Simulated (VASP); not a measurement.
```yaml
crystal:
  lattice:
    - [0.00000, 2.29879, 2.33692]
    - [2.37258, 0.00000, 2.33692]
    - [2.37258, 2.29879, 0.00000]
  atoms:
    - { symbol: Zr, position: [0.00000, 0.00000, 0.00000] }
    - { symbol: C, position: [0.48029, 0.51971, 0.51971] }
```

The base run (VASP): PBE GGA, plane waves, VASP's PBE PAW potentials (set 64). Settings: 520 eV cut-off, 12×12×12 Γ-centred mesh, first-order Methfessel-Paxton smearing of 0.10 eV, potentials Zr_sv C.

The base run took about 30 core-seconds. The timings are rough (shared machines, no repeats); factors under 2 mean little.

Pressures at a finite cut-off, here 520 eV, hold a Pulay part, which wasn't tested here.

| setting | cost over the base run | electronic steps | pressure (GPa) |
|---|---|---|---|
| GGA = AM | within a factor of 2 | 12 | 0.06 |
| IVDW = 11 | within a factor of 2 | 13 | 2.28 |
| base run | reference | 13 | 6.66 |
| GGA = 91 | within a factor of 2 | 13 | 7.13 |
| GGA = PS | within a factor of 2 | 13 | 0.85 |
| IVDW = 13 | within a factor of 2 | 13 | 3.15 |
| GGA removed, LMIXTAU = .TRUE., METAGGA = R2SCAN | (withheld) | (withheld) | (withheld) |

Task: What belongs in the gaps?

Result: 
- GGA removed, LMIXTAU = .TRUE., METAGGA = R2SCAN, cost over the base run: about 5 times
- GGA removed, LMIXTAU = .TRUE., METAGGA = R2SCAN, electronic steps: 19
- GGA removed, LMIXTAU = .TRUE., METAGGA = R2SCAN, pressure (GPa): 7.26

Left out are runs that failed, have no time on record or changed the cell.

The compound is ZrC in the rock salt structure. The cell was not relaxed at this level, it is distorted from the ideal structure.
